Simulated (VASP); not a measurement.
Here is the system:

```
MgBr2
1.0
    3.87453     0.00000     0.00000
   -1.93726     3.35544     0.00000
    0.00000     0.00000     7.18054
Mg Br
1 2
Direct
  0.00000   0.00000   0.00000
  0.33333   0.66667   0.21007
  0.66667   0.33333   0.78993
```

The numbers are results of PBE GGA, VASP's PBE PAW potentials (set 64) (plane waves; VASP), not measurements. Settings: 400 eV cut-off, Gaussian smearing of 0.050 eV, potentials Mg Br.

Without a dispersion term in the relaxation, distances and binding between the weakly bound layers, chains or molecules are unreliable, and so is what depends on them.

**Question.** What does the run give for the band gap (along the path) with the smallest direct gap where there is one?

**Answer.** 
| Property | Result |
|---|---|
| band gap (along the path) | 4.47 eV |
| smallest direct gap (along the path) | 4.47 eV |

Total energies compare only between runs with the same potentials, cut-off and functional.

The structure comes from a computed database's MgBr2 entry (P-3m1); how it stands against other phases isn't given here. It was relaxed first, which changed the volume by +13 %.
